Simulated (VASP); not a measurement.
# TeRu (P-6m2) in VASP: notebook, part 2 of 2

VASP 6.6.1. The steps go on from the part before.

**4. Single point, PBEsol+U, collinear spin, antiferromagnetic start**

Input file INCAR:

```
SYSTEM = TeRu
PREC     = Accurate       ! precision mode
ENCUT    = 520            ! plane-wave cutoff, eV
EDIFF    = 1E-7           ! SCF threshold, eV
ISMEAR   = 0              ! smearing method
SIGMA    = 0.05           ! smearing width, eV
LREAL    = .FALSE.        ! projectors in reciprocal space
LASPH    = .TRUE.         ! aspherical terms in the spheres
NELM     = 100            ! most SCF steps
ALGO     = Normal         ! electronic algorithm
ISIF     = 2              ! what is computed and relaxed
LWAVE    = .FALSE.        ! write WAVECAR
LCHARG   = .FALSE.        ! write CHGCAR
ISPIN    = 2              ! spin polarisation
MAGMOM   = 1 -1 0 0       ! initial moments
LORBIT   = 11             ! projections on sites
LMAXMIX  = 4              ! l up to which the mixer works
LDAU     = .TRUE.         ! DFT+U
LDAUTYPE = 2            
LDAUL    = 2 -1           ! shell
LDAUU    = 4 0            ! U, eV
LDAUJ    = 0 0          
LDAUPRINT= 1            
GGA      = PS             ! functional
NBANDS   = 32             ! bands
```

Input file KPOINTS:

```
regular mesh
0
G
  6 6 6
  0 0 0
```

Input file POSCAR:

```
TeRu
1.0
   -1.8975414500      3.2866381900      3.7038128800
    3.7950828900      0.0000000000      3.7038128800
    1.8975414400      3.2866381900      0.0000000000
Ru Te
2 2
Direct
    0.0000000000      0.0000000000      0.0000000000
    0.5000000000      0.5000000000      0.5000000000
    0.0833333333      0.4166666667      0.2500000000
    0.5833333333      0.9166666667      0.7500000000
```

Potentials or basis: VASP PAW PBE potentials, release 64 (Ru_pv, Te).

Started as:

```
cat potpaw_PBE.64/Ru_pv/POTCAR potpaw_PBE.64/Te/POTCAR > POTCAR
mpirun -np 1 vasp_std > vasp.out
```

OUTCAR:

```text
SYSTEM = TeRu
   PREC = Accurate
   ENCUT = 520
   EDIFF = 1E-7
   ISMEAR = 0
   LREAL = .FALSE.
   LASPH = .TRUE.
   NELM = 100
   ISIF = 2
   ISPIN = 2
   LORBIT = 11
   GGA = PS

 ion  position               nearest neighbor table
   1  0.000  0.000  0.000-   4 2.87   3 2.87   4 2.87   3 2.87   4 2.87   3 2.87
   2  0.500  0.500  0.500-   3 2.87   4 2.87   3 2.87   4 2.87   3 2.87   4 2.87
   3  0.083  0.417  0.250-   1 2.87   2 2.87   2 2.87   1 2.87   1 2.87   2 2.87
   4  0.583  0.917  0.750-   2 2.87   1 2.87   2 2.87   1 2.87   2 2.87   1 2.87

  LATTYP: Found a body centered orthorhombic cell.
 ALAT       =     3.7950828856
 B/A-ratio  =     1.7320508104
 C/A-ratio  =     1.9519009158

  Lattice vectors:

 A1 = (   1.8975414500,  -3.2866381900,  -3.7038128800)
 A2 = (  -1.8975414500,   3.2866381900,  -3.7038128800)
 A3 = (   3.7950828900,   0.0000000000,   3.7038128800)

Analysis of symmetry for initial positions (statically):
=====================================================================
 Subroutine PRICEL returns following result:

  LATTYP: Found a hexagonal cell.
 ALAT       =     3.7950828856
 C/A-ratio  =     0.9759504579
[... 12 lines left out ...]
 Subroutine GETGRP returns: Found  4 space group operations
 (whereof  4 operations were pure point group operations)
 out of a pool of  8 trial point group operations.

The static configuration has the point symmetry C_2v.

Analysis of symmetry for dynamics (positions and initial velocities):
=====================================================================
 Subroutine PRICEL returns following result:

  LATTYP: Found a hexagonal cell.
 ALAT       =     3.7950828856
 C/A-ratio  =     0.9759504579
[... 12 lines left out ...]
 Subroutine GETGRP returns: Found  4 space group operations
 (whereof  4 operations were pure point group operations)
 out of a pool of  8 trial point group operations.

The dynamic configuration has the point symmetry C_2v.

Analysis of structural, dynamic, and magnetic symmetry:
=====================================================================
 Subroutine PRICEL returns following result:

  LATTYP: Found a hexagonal cell.
 ALAT       =     3.7950828856
 C/A-ratio  =     0.9759504579
[... 12 lines left out ...]
 Subroutine GETGRP returns: Found  4 space group operations
 (whereof  4 operations were pure point group operations)
 out of a pool of  8 trial point group operations.

The overall configuration has the point symmetry C_2v.

 Subroutine INISYM returns: Found  4 space group operations
 (whereof  4 operations are pure point group operations),
 and found     2 'primitive' translations

----------------------------------------------------------------------------------------

                                     Primitive cell

  volume of cell :      46.1979

  direct lattice vectors                    reciprocal lattice vectors
     1.897541440  3.286638190  0.000000000     0.000000000  0.304262271  0.000000000
    -3.795082890  0.000000000  0.000000000    -0.263498856  0.152131135  0.000000000
[... 178 lines left out ...]

  0.2504 -0.0000  0.0173 -0.0000  0.2650
 -0.0000  0.2264  0.0000  0.0166  0.0000
  0.0173  0.0000  0.8245  0.0000 -0.0100
 -0.0000  0.0166  0.0000  0.2073  0.0000
  0.2650  0.0000 -0.0100  0.0000  0.5564

spin component  2

  0.8407  0.0000 -0.0034 -0.0000 -0.0033
  0.0000  0.7667 -0.0000 -0.0050 -0.0000
 -0.0034 -0.0000  0.8559  0.0000  0.0020
 -0.0000 -0.0050  0.0000  0.7725 -0.0000
 -0.0033 -0.0000  0.0020 -0.0000  0.8369

 occupancies and eigenvectors

  o =  0.0968  v =  0.8657  0.0000 -0.0274 -0.0000 -0.4998  0.0000  0.0000  0.0000  0.0000  0.0000      0.0000  0.0000  0.0000  0.0000  0.0000  0.0000  0.0000  0.0000  0.0000  0.0000
  o =  0.1978  v =  0.0000 -0.5000 -0.0000  0.8660 -0.0000  0.0000  0.0000  0.0000  0.0000  0.0000      0.0000  0.0000  0.0000  0.0000  0.0000  0.0000  0.0000  0.0000  0.0000  0.0000
  o =  0.2360  v = -0.0000  0.8660 -0.0000  0.5000  0.0000  0.0000  0.0000  0.0000  0.0000  0.0000      0.0000  0.0000  0.0000  0.0000  0.0000  0.0000  0.0000  0.0000  0.0000  0.0000
  o =  0.7094  v = -0.5000 -0.0000  0.0000 -0.0000 -0.8660  0.0000  0.0000  0.0000  0.0000  0.0000      0.0000  0.0000  0.0000  0.0000  0.0000  0.0000  0.0000  0.0000  0.0000  0.0000
  o =  0.7638  v =  0.0000  0.0000  0.0000  0.0000  0.0000 -0.0000 -0.8660  0.0000 -0.5000 -0.0000      0.0000  0.0000  0.0000  0.0000  0.0000  0.0000  0.0000  0.0000  0.0000  0.0000
  o =  0.7753  v =  0.0000  0.0000  0.0000  0.0000  0.0000  0.0000  0.5000 -0.0000 -0.8660  0.0000      0.0000  0.0000  0.0000  0.0000  0.0000  0.0000  0.0000  0.0000  0.0000  0.0000
  o =  0.8251  v = -0.0237 -0.0000 -0.9996 -0.0000  0.0137  0.0000  0.0000  0.0000  0.0000  0.0000      0.0000  0.0000  0.0000  0.0000  0.0000  0.0000  0.0000  0.0000  0.0000  0.0000
  o =  0.8350  v =  0.0000  0.0000  0.0000  0.0000  0.0000 -0.5000  0.0000  0.0000 -0.0000 -0.8660      0.0000  0.0000  0.0000  0.0000  0.0000  0.0000  0.0000  0.0000  0.0000  0.0000
  o =  0.8415  v =  0.0000  0.0000  0.0000  0.0000  0.0000  0.8350  0.0000  0.2651 -0.0000 -0.4821      0.0000  0.0000  0.0000  0.0000  0.0000  0.0000  0.0000  0.0000  0.0000  0.0000
  o =  0.8570  v =  0.0000  0.0000  0.0000  0.0000  0.0000 -0.2296 -0.0000  0.9642  0.0000  0.1325      0.0000  0.0000  0.0000  0.0000  0.0000  0.0000  0.0000  0.0000  0.0000  0.0000

 number of electron      40.0000004 magnetization      -0.0000000

 Free energy of the ion-electron system (eV)
  ---------------------------------------------------
  ext. energy  EPLUGINS =         0.00000000
  ---------------------------------------------------
  free energy    TOTEN  =       -16.82503155 eV

  energy without entropy =      -16.82319247  energy(sigma->0) =      -16.82411201

 E-fermi :   8.2810     XC(G=0): -10.9974

 val. band max:        8.2691890554   @ k =  -0.1667   0.1667   0.5000
 cond. band min:       8.2964967942   @ k =   0.3333   0.1667   0.0000
 fundamental gap:      0.0273077388
 Fermi energy:         8.2810150461

 spin component 1

 k-point     1 :       0.0000    0.0000    0.0000
  band No.  band energies     occupation
      1     -34.6115      1.00000
      2     -34.6015      1.00000
      3     -34.3683      1.00000
      4     -33.0358      1.00000
      5     -33.0307      1.00000
      6     -33.0019      1.00000
[... 1673 lines left out ...]
     31      16.9264      0.00000
     32      17.1634      0.00000

 [... further k-points ...]

------------------------ aborting loop because EDIFF is reached ----------------------------------------

  FORCE on cell =-STRESS in cart. coord.  units (eV):
  Direction    XX          YY          ZZ          XY          YZ          ZX
  --------------------------------------------------------------------------------------
  -------------------------------------------------------------------------------------
  Total       -3.0632046     -3.6102765     -4.5410122     -0.4737782      0.0000000      0.0000000
  in kB      -53.1171035    -62.6035349    -78.7428372     -8.2154905      0.0000000      0.0000000
  external PRESSURE =     -64.8211585 kB  Pullay stress =       0.0000000 kB

 VOLUME and BASIS-vectors are now :
 -----------------------------------------------------------------------------
  energy-cutoff  :      520.00
  volume of cell :       92.40
      direct lattice vectors                 reciprocal lattice vectors
    -1.897541450  3.286638190  3.703812880    -0.131749428  0.076065568  0.134996021
     3.795082890  0.000000000  3.703812880     0.131749428 -0.076065568  0.134996021
     1.897541440  3.286638190  0.000000000     0.131749428  0.228196704 -0.134996021

 POSITION                                       TOTAL-FORCE (eV/Angst)
 -----------------------------------------------------------------------------------
      0.00000      0.00000      0.00000         0.043773     -0.025272      0.000000
      1.89754      3.28664      3.70381         0.043773     -0.025272      0.000000
      1.89754      1.09555      1.85191        -0.043773      0.025272      0.000000
      3.79508      4.38218      5.55572        -0.043773      0.025272      0.000000
 -----------------------------------------------------------------------------------
    total drift:                                0.000070     -0.000041      0.000000

  FREE ENERGIE OF THE ION-ELECTRON SYSTEM (eV)
  ---------------------------------------------------
  free  energy   TOTEN  =       -16.8250315536 eV

  energy  without entropy=      -16.8231924681  energy(sigma->0) =      -16.82411201

 total charge

# of ion       s       p       d       tot
------------------------------------------
    1        0.224   6.115   6.092  12.431
    2        0.224   6.115   6.092  12.431
    3        1.370   1.910   0.063   3.344
    4        1.370   1.910   0.063   3.344
--------------------------------------------------
tot          3.188  16.051  12.311  31.549

 magnetization (x)

# of ion       s       p       d       tot
------------------------------------------
    1        0.020   0.014   1.998   2.033
    2       -0.020  -0.014  -1.998  -2.033
    3        0.000   0.000   0.000   0.000
    4        0.000   0.000   0.000   0.000
--------------------------------------------------
tot          0.000   0.000   0.000   0.000
```

Run time: 5.7 min. Hardware: 1 thread of Intel Xeon Platinum 8488C (Sapphire Rapids), shared host; peak memory 0.37 GiB.

What came out:

| Quantity | Value |
| --- | --- |
| Free energy | -16.8250 eV |
| Pressure | -6.5 GPa |
| Largest force | 0.051 eV/Å |
| Band gap on the k mesh | none (metal or under the smearing width) |
| Net moment | 0.00 μB per cell |
| Site moments | Ru +2.03, -2.03; Te +0.00 μB |
| Valence electrons inside the program's atomic spheres | Ru 12.43; Te 3.34 |

Forces on the atoms (eV/Å):
```
Ru   0.044 -0.025  0.000
Ru   0.044 -0.025  0.000
Te  -0.044  0.025  0.000
Te  -0.044  0.025  0.000
```

Levels at points of the mesh, in eV from the Fermi level:
Spin up:
```csv
k point,band 18,band 19,band 20,band 21,band 22,band 23
"(0.00, 0.00, 0.00)",-1.43,-0.94,-0.80,1.04,1.50,1.57
"(0.50, 0.00, 0.00)",-1.52,-1.06,-0.49,0.54,0.94,2.00
"(0.50, 0.50, 0.00)",-1.35,-0.86,-0.57,0.67,1.39,1.87
"(0.00, 0.00, 0.50)",-1.35,-1.19,-0.76,0.31,1.32,1.47
"(0.50, 0.00, 0.50)",-1.71,-1.29,-0.89,0.88,1.06,1.91
```
Spin down:
```tsv
k point	band 18	band 19	band 20	band 21	band 22	band 23
(0.00, 0.00, 0.00)	-1.43	-0.94	-0.80	1.04	1.50	1.57
(0.50, 0.00, 0.00)	-1.52	-1.06	-0.49	0.54	0.94	2.00
(0.50, 0.50, 0.00)	-1.35	-0.86	-0.57	0.67	1.39	1.87
(0.00, 0.00, 0.50)	-1.35	-1.19	-0.76	0.31	1.32	1.47
(0.50, 0.00, 0.50)	-1.71	-1.29	-0.89	0.88	1.06	1.91
```

Eigenvalues of the final occupation matrices:
```
    site  spin  trace               eigenvalues
site 1 d     1   4.07  0.76 0.78 0.83 0.84 0.86
site 1 d     2   2.06  0.10 0.20 0.24 0.71 0.83
site 2 d     1   2.06  0.10 0.20 0.24 0.71 0.83
site 2 d     2   4.07  0.76 0.78 0.83 0.84 0.86
```

Caveat: the PAW data sets were made with another functional, which shifts forces and pressure a little; the U is typed as a test and isn't derived for this compound.

**5. The runs side by side**

| level | potentials or basis | spin | U | k mesh | supercell matrix | gap on the mesh (eV) | pressure (GPa) | moment (μB) |
| --- | --- | --- | --- | --- | --- | --- | --- | --- |
| LDA+U | VASP PAW LDA potentials, release 64 (Ru_pv, Te) | non-collinear, random start, SOC | Ru d U = 2 eV | 6 × 6 × 5 | - | - | -19.7 | 0.00 |
| PBEsol+U | VASP PAW PBE potentials, release 64 (Ru_pv, Te) | collinear, ferromagnetic start | Ru d U = 4 eV | 6 × 6 × 5 | - | none | -9.5 | 2.32 |
| PBEsol+U | VASP PAW PBE potentials, release 64 (Ru_pv, Te) | collinear, antiferromagnetic start | Ru d U = 4 eV | 6 × 6 × 6 | [0, 1, 1, 1, 0, 1, 1, 1, 0] | none | -6.5 | 0.00 |

Alike in all rows: task single point; cell as given; cutoff (eV) 520; smearing gaussian 0.05 eV.

Caveats: the U is typed as a test and isn't derived for this compound; the PAW data sets were made with another functional, which shifts forces and pressure a little (some runs).

Total energies depend on the potentials used, so only differences within one code and one set of settings carry meaning.
